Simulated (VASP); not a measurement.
Computed with revTPSS meta-GGA, VASP's PBE PAW potentials (set 64) (plane waves; VASP).

VASP ran on this input.

KPOINTS:
```
Automatic mesh
0
Gamma
7 7 4
0 0 0
```

POSCAR:
```
SnS2
1
    1.8498847153    -3.2040945965     0.0000000000
    1.8498847153     3.2040945965     0.0000000000
    0.0000000000     0.0000000000     6.5187356483
Sn S
1 2
Direct
  0.0000000000   0.0000000000   0.0000000000
  0.3333330000   0.6666670000   0.2296124306
  0.6666670000   0.3333330000   0.7703875694
```

**INCAR**
```
ALGO = Normal
EDIFF = 1E-7
EDIFFG = -0.01
ENCUT = 520
IBRION = 2
ISIF = 4
ISMEAR = 0
LASPH = .TRUE.
LCHARG = .FALSE.
LMAXMIX = 4
LMIXTAU = .TRUE.
LREAL = .FALSE.
LWAVE = .FALSE.
METAGGA = RTPSS
NELM = 100
NSW = 30
PREC = Accurate
SIGMA = 0.05
SYSTEM = SnS2
```

POTCAR, in this order: Sn_d S (PBE.64 set). Program: vasp_std.

What VASP printed:

**OSZICAR**
```
       N       E                     dE             d eps       ncg     rms          rms(c)
DAV:   1     0.216217489737E+03    0.21622E+03   -0.13082E+04   960   0.178E+03
DAV:   2     0.234569597221E+02   -0.19276E+03   -0.18909E+03  1010   0.408E+02
DAV:   3    -0.179924523361E+00   -0.23637E+02   -0.22905E+02  1215   0.136E+02
DAV:   4    -0.992544139400E+00   -0.81262E+00   -0.81150E+00  1221   0.262E+01
DAV:   5    -0.100715196321E+01   -0.14608E-01   -0.14606E-01  1328   0.362E+00    0.132E+01
DAV:   6     0.233050394758E+00    0.12402E+01   -0.15218E+01  1180   0.619E+01    0.393E+00
DAV:   7     0.235707887197E+01    0.21240E+01   -0.34356E+00  1058   0.212E+01    0.195E+00
DAV:   8     0.261970091364E+01    0.26262E+00   -0.11321E+00  1165   0.176E+01    0.214E+00
DAV:   9     0.242578257207E+01   -0.19392E+00   -0.64961E-01  1056   0.798E+00    0.113E+00
DAV:  10     0.244334642952E+01    0.17564E-01   -0.21630E-01  1073   0.359E+00    0.844E-01
DAV:  11     0.244446409134E+01    0.11177E-02   -0.26866E-02  1150   0.242E+00    0.353E-01
DAV:  12     0.244039079783E+01   -0.40733E-02   -0.90039E-03  1049   0.128E+00    0.134E-01
DAV:  13     0.244020309675E+01   -0.18770E-03   -0.12176E-03  1096   0.404E-01    0.131E-01
DAV:  14     0.243996727792E+01   -0.23582E-03   -0.22775E-04  1271   0.181E-01    0.319E-02
DAV:  15     0.243997902921E+01    0.11751E-04   -0.12526E-04  1069   0.106E-01    0.168E-02
DAV:  16     0.243996523481E+01   -0.13794E-04   -0.34981E-05  1145   0.586E-02    0.199E-02
DAV:  17     0.243996142378E+01   -0.38110E-05   -0.84352E-06  1107   0.372E-02    0.644E-03
DAV:  18     0.243996234645E+01    0.92266E-06   -0.26300E-06  1201   0.189E-02    0.287E-03
DAV:  19     0.243996130666E+01   -0.10398E-05   -0.73716E-07  1192   0.107E-02    0.128E-03
DAV:  20     0.243996182177E+01    0.51512E-06   -0.66471E-08   773   0.357E-03    0.600E-04
DAV:  21     0.243996187485E+01    0.53074E-07   -0.24648E-08   571   0.180E-03
   1 F= 0.24399619E+01 E0= 0.24399619E+01  d E =0.243996E+01
       N       E                     dE             d eps       ncg     rms          rms(c)
DAV:   1     0.243840675543E+01   -0.15551E-02   -0.49772E-01   952   0.365E+00    0.414E-01
DAV:   2     0.243342927062E+01   -0.49775E-02   -0.26657E-02  1201   0.117E+00    0.142E-01
DAV:   3     0.243339803911E+01   -0.31232E-04   -0.82053E-04  1214   0.251E-01    0.859E-02
DAV:   4     0.243344704638E+01    0.49007E-04   -0.36284E-04  1201   0.144E-01    0.398E-02
DAV:   5     0.243343570955E+01   -0.11337E-04   -0.71129E-05  1057   0.764E-02    0.140E-02
DAV:   6     0.243343580042E+01    0.90871E-07   -0.21065E-05  1102   0.419E-02    0.696E-03
DAV:   7     0.243343329360E+01   -0.25068E-05   -0.86289E-06  1028   0.273E-02    0.321E-03
DAV:   8     0.243343184113E+01   -0.14525E-05   -0.14030E-06  1025   0.119E-02    0.258E-03
DAV:   9     0.243343171330E+01   -0.12783E-06   -0.20242E-07  1068   0.380E-03    0.460E-04
DAV:  10     0.243343173908E+01    0.25774E-07   -0.93371E-08   805   0.313E-03
   2 F= 0.24334317E+01 E0= 0.24334317E+01  d E =-.653014E-02
       N       E                     dE             d eps       ncg     rms          rms(c)
DAV:   1     0.243938206081E+01    0.59503E-02   -0.94908E-01   952   0.504E+00    0.589E-01
DAV:   2     0.242983760359E+01   -0.95445E-02   -0.51117E-02  1202   0.163E+00    0.198E-01
DAV:   3     0.242979764680E+01   -0.39957E-04   -0.15587E-03  1231   0.346E-01    0.119E-01
DAV:   4     0.242989572480E+01    0.98078E-04   -0.72518E-04  1202   0.203E-01    0.555E-02
DAV:   5     0.242987118960E+01   -0.24535E-04   -0.14228E-04  1035   0.106E-01    0.187E-02
DAV:   6     0.242987263140E+01    0.14418E-05   -0.40934E-05  1096   0.587E-02    0.942E-03
DAV:   7     0.242986696893E+01   -0.56625E-05   -0.16888E-05  1037   0.384E-02    0.408E-03
DAV:   8     0.242986432163E+01   -0.26473E-05   -0.28208E-06  1041   0.169E-02    0.340E-03
DAV:   9     0.242986402639E+01   -0.29524E-06   -0.47175E-07  1278   0.571E-03    0.827E-04
DAV:  10     0.242986411746E+01    0.91066E-07   -0.19440E-07   970   0.468E-03
   3 F= 0.24298641E+01 E0= 0.24298641E+01  d E =-.100978E-01
       N       E                     dE             d eps       ncg     rms          rms(c)
DAV:   1     0.241507774908E+01   -0.14786E-01   -0.71791E-01   955   0.622E+00    0.789E-01
DAV:   2     0.242402294017E+01    0.89452E-02   -0.42841E-02  1156   0.195E+00    0.377E-01
DAV:   3     0.242611069231E+01    0.20878E-02   -0.61447E-03  1210   0.790E-01    0.227E-01
DAV:   4     0.242707022151E+01    0.95953E-03   -0.28490E-03  1104   0.481E-01    0.511E-02
DAV:   5     0.242683505216E+01   -0.23517E-03   -0.13548E-03   994   0.406E-01    0.274E-02
DAV:   6     0.242666629960E+01   -0.16875E-03   -0.33313E-04   987   0.194E-01    0.222E-02
DAV:   7     0.242664833573E+01   -0.17964E-04   -0.39249E-05  1171   0.519E-02    0.491E-03
DAV:   8     0.242664316605E+01   -0.51697E-05   -0.11445E-05  1107   0.403E-02    0.780E-03
DAV:   9     0.242664240916E+01   -0.75689E-06   -0.58992E-06  1174   0.283E-02    0.412E-03
DAV:  10     0.242664166532E+01   -0.74384E-06   -0.17465E-06  1046   0.155E-02    0.221E-03
DAV:  11     0.242664136702E+01   -0.29831E-06   -0.25697E-07  1034   0.436E-03    0.281E-04
DAV:  12     0.242664146406E+01    0.97041E-07   -0.63713E-08   825   0.262E-03
   4 F= 0.24266415E+01 E0= 0.24266415E+01  d E =-.322265E-02
       N       E                     dE             d eps       ncg     rms          rms(c)
DAV:   1     0.241459787244E+01   -0.12043E-01   -0.68052E-01   955   0.606E+00    0.767E-01
DAV:   2     0.242311526228E+01    0.85174E-02   -0.40930E-02  1155   0.191E+00    0.366E-01
DAV:   3     0.242510674666E+01    0.19915E-02   -0.58529E-03  1218   0.768E-01    0.220E-01
DAV:   4     0.242601686537E+01    0.91012E-03   -0.27001E-03  1103   0.467E-01    0.496E-02
DAV:   5     0.242579611227E+01   -0.22075E-03   -0.12680E-03  1009   0.392E-01    0.266E-02
DAV:   6     0.242563829004E+01   -0.15782E-03   -0.31779E-04  1010   0.190E-01    0.215E-02
DAV:   7     0.242562085399E+01   -0.17436E-04   -0.37730E-05  1190   0.511E-02    0.475E-03
DAV:   8     0.242561598555E+01   -0.48684E-05   -0.10817E-05  1113   0.390E-02    0.747E-03
DAV:   9     0.242561512021E+01   -0.86534E-06   -0.56020E-06  1161   0.275E-02    0.398E-03
DAV:  10     0.242561448131E+01   -0.63890E-06   -0.16645E-06  1074   0.152E-02    0.213E-03
DAV:  11     0.242561419131E+01   -0.29000E-06   -0.24097E-07  1017   0.420E-03    0.278E-04
DAV:  12     0.242561427693E+01    0.85621E-07   -0.62077E-08   829   0.254E-03
   5 F= 0.24256143E+01 E0= 0.24256143E+01  d E =-.424984E-02
```

OUTCAR:
```
------------------------ aborting loop because EDIFF is reached ----------------------------------------
  FORCE on cell =-STRESS in cart. coord.  units (eV):
  Direction    XX          YY          ZZ          XY          YZ          ZX
  --------------------------------------------------------------------------------------
  Total       -0.0672278     -0.0672278     -0.0787988     -0.0000000     -0.0000000     -0.0000000
  in kB       -1.3938501     -1.3938503     -1.6337547     -0.0000000     -0.0000000     -0.0000000
  external PRESSURE =      -1.4738184 kB  Pullay stress =       0.0000000 kB
  volume of cell :       77.28
      direct lattice vectors                 reciprocal lattice vectors
     1.831510238 -3.172269022  0.000000000     0.272998747 -0.157615888  0.000000000
     1.831510238  3.172269022 -0.000000000     0.272998747  0.157615888 -0.000000000
     0.000000000  0.000000000  6.650189217     0.000000000  0.000000000  0.150371661
 POSITION                                       TOTAL-FORCE (eV/Angst)
 -----------------------------------------------------------------------------------
      1.83151     -3.17227      0.00000        -0.000000      0.000000      0.000000
      1.83151      1.05743      1.48293         0.000000     -0.000000     -0.006317
      1.83151     -1.05743      5.16726        -0.000000      0.000000      0.006317
 -----------------------------------------------------------------------------------
    total drift:                                0.000000     -0.000000     -0.000000
  FREE ENERGIE OF THE ION-ELECTRON SYSTEM (eV)
  ---------------------------------------------------
  free  energy   TOTEN  =         2.4256142769 eV

  energy  without entropy=        2.4256142769  energy(sigma->0) =        2.42561428

 reached required accuracy - stopping structural energy minimisation
```
(Selected blocks of OUTCAR.)

**CONTCAR**
```
SnS2
   1.00000000000000
     1.8315102375985894   -3.1722690219302296    0.0000000000000000
     1.8315102375985894    3.1722690219302296   -0.0000000000000000
     0.0000000000000000    0.0000000000000001    6.6501892169625805
  Sn              S
     1     2
Direct
     1.0000000000000000    0.0000000000000000    0.0000000000000000
     0.3333330000000032    0.6666669999999968    0.2229898993230824
     0.6666669999999968    0.3333330000000032    0.7770101006769177
```

Without a dispersion term in the relaxation, distances and binding between the weakly bound layers, chains or molecules are unreliable, and so is what depends on them.

The compound is SnS2 in the 1T layered structure. This cell is one point of a volume scan, at 1.03 of the reference volume. Symmetry was kept, so distortions that lower it aren't found.
